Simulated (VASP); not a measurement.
All values below come from vdW-DF2, VASP's PBE PAW potentials (set 64) (plane waves; VASP).

VASP input:

INCAR:
```
! general
SYSTEM    =  Mg2Ge
PREC      =  Accurate
ENCUT     =  520
LREAL     =  .FALSE.
LASPH     =  .TRUE.

! electronic loop
EDIFF     =  1E-7
NELM      =  100
ALGO      =  Normal
LMAXMIX   =  4

! smearing
ISMEAR    =  0
SIGMA     =  0.05

! functional
GGA       =  ML
LUSE_VDW  =  .TRUE.
AGGAC     =  0.0
ZAB_VDW   =  -1.8867

! ions
ISIF      =  2

! output
LWAVE     =  .FALSE.
LCHARG    =  .FALSE.
```

File KPOINTS:
```
Regular mesh
0
gamma
 6 6 6
```

POSCAR:
```
Mg2Ge
1.0
  0.0000000000   3.1750739088   3.1750739088
  3.1750739088   0.0000000000   3.1750739088
  3.1750739088   3.1750739088   0.0000000000
Mg Ge
2 1
direct
  0.2500000000   0.2500000000   0.2500000000
  0.7500000000   0.7500000000   0.7500000000
  1.0000000000   0.0000000000   1.0000000000
```

POTCAR, in this order: Mg Ge_d (PBE.64 set). Program: vasp_std.

What VASP printed:

### OSZICAR
```
       N       E                     dE             d eps       ncg     rms          rms(c)
DAV:   1     0.866029771376E+02    0.86603E+02   -0.90116E+03   431   0.229E+03
DAV:   2     0.866782196577E+01   -0.77935E+02   -0.74897E+02   436   0.442E+02
DAV:   3    -0.132990112803E+01   -0.99977E+01   -0.94921E+01   511   0.992E+01
DAV:   4    -0.164292417532E+01   -0.31302E+00   -0.31290E+00   476   0.187E+01
DAV:   5    -0.165033299695E+01   -0.74088E-02   -0.74087E-02   561   0.313E+00    0.339E+00
DAV:   6    -0.112775008049E+01    0.52258E+00   -0.92985E-01   516   0.630E+00    0.167E+00
DAV:   7    -0.106917757209E+01    0.58573E-01   -0.36805E-01   521   0.428E+00    0.616E-01
DAV:   8    -0.108200772659E+01   -0.12830E-01   -0.38108E-02   491   0.334E+00    0.167E-01
DAV:   9    -0.108243019063E+01   -0.42246E-03   -0.37521E-03   506   0.116E+00    0.358E-02
DAV:  10    -0.108255606912E+01   -0.12588E-03   -0.33761E-04   446   0.213E-01    0.200E-02
DAV:  11    -0.108256753281E+01   -0.11464E-04   -0.26144E-05   466   0.734E-02    0.321E-03
DAV:  12    -0.108256936605E+01   -0.18332E-05   -0.48950E-06   461   0.188E-02    0.152E-03
DAV:  13    -0.108256950949E+01   -0.14344E-06   -0.24255E-07   526   0.519E-03    0.168E-04
DAV:  14    -0.108256949960E+01    0.98917E-08   -0.19893E-08   283   0.121E-03
   1 F= -.10825695E+01 E0= -.10825695E+01  d E =-.116259E-10
```

### OUTCAR
```
------------------------ aborting loop because EDIFF is reached ----------------------------------------
  FORCE on cell =-STRESS in cart. coord.  units (eV):
  Direction    XX          YY          ZZ          XY          YZ          ZX
  --------------------------------------------------------------------------------------
  Total        1.2859146      1.2859146      1.2859146      0.0000000     -0.0000000      0.0000000
  in kB       32.1833453     32.1833453     32.1833453      0.0000000     -0.0000000      0.0000000
  external PRESSURE =      32.1833453 kB  Pullay stress =       0.0000000 kB
  volume of cell :       64.02
      direct lattice vectors                 reciprocal lattice vectors
     0.000000000  3.175073909  3.175073909    -0.157476649  0.157476649  0.157476649
     3.175073909  0.000000000  3.175073909     0.157476649 -0.157476649  0.157476649
     3.175073909  3.175073909  0.000000000     0.157476649  0.157476649 -0.157476649
  FREE ENERGIE OF THE ION-ELECTRON SYSTEM (eV)
  ---------------------------------------------------
  free  energy   TOTEN  =        -1.0825694996 eV

  energy  without entropy=       -1.0825694996  energy(sigma->0) =       -1.08256950
```
(Selected blocks of OUTCAR.)

File OUTCAR:
```
 val. band max:        3.7241912611   @ k =   0.0000   0.0000   0.0000

 cond. band min:       4.2002079213   @ k =   0.5000   0.5000   0.0000


 Fermi energy:         3.9920318262

 k-point     1 :       0.0000    0.0000    0.0000
  band No.  band energies     occupation
      1     -19.8219      2.00000
      2     -19.8219      2.00000
      3     -19.8219      2.00000
      4     -19.8023      2.00000
      5     -19.8023      2.00000
      6      -6.1304      2.00000
      7       3.7242      2.00000
      8       3.7242      2.00000
      9       3.7242      2.00000
     10       4.8556      0.00000
     11       6.6488      0.00000
     12       6.6488      0.00000
     13       6.6488      0.00000

 k-point     2 :       0.1667    0.0000    0.0000
  band No.  band energies     occupation
      1     -19.8218      2.00000
      2     -19.8216      2.00000
      3     -19.8216      2.00000
      4     -19.8023      2.00000
      5     -19.8023      2.00000
      6      -5.9054      2.00000
      7       1.8297      2.00000
      8       3.4745      2.00000
      9       3.4745      2.00000
     10       5.3963      0.00000
     11       7.0548      0.00000
     12       7.0548      0.00000
     13       7.5249      0.00000

 k-point     3 :       0.3333    0.0000    0.0000
  band No.  band energies     occupation
      1     -19.8217      2.00000
      2     -19.8210      2.00000
      3     -19.8210      2.00000
      4     -19.8021      2.00000
      5     -19.8021      2.00000
      6      -5.3314      2.00000
      7      -0.1782      2.00000
      8       3.1226      2.00000
      9       3.1226      2.00000
     10       4.9054      0.00000
     11       6.9209      0.00000
     12       6.9209      0.00000
     13       9.1964      0.00000

 k-point     4 :       0.5000    0.0000    0.0000
  band No.  band energies     occupation
      1     -19.8217      2.00000
      2     -19.8207      2.00000
      3     -19.8207      2.00000
...
```

The compound is Mg2Ge in the antifluorite structure. This cell is one point of a volume scan, at 0.94 of the reference volume.
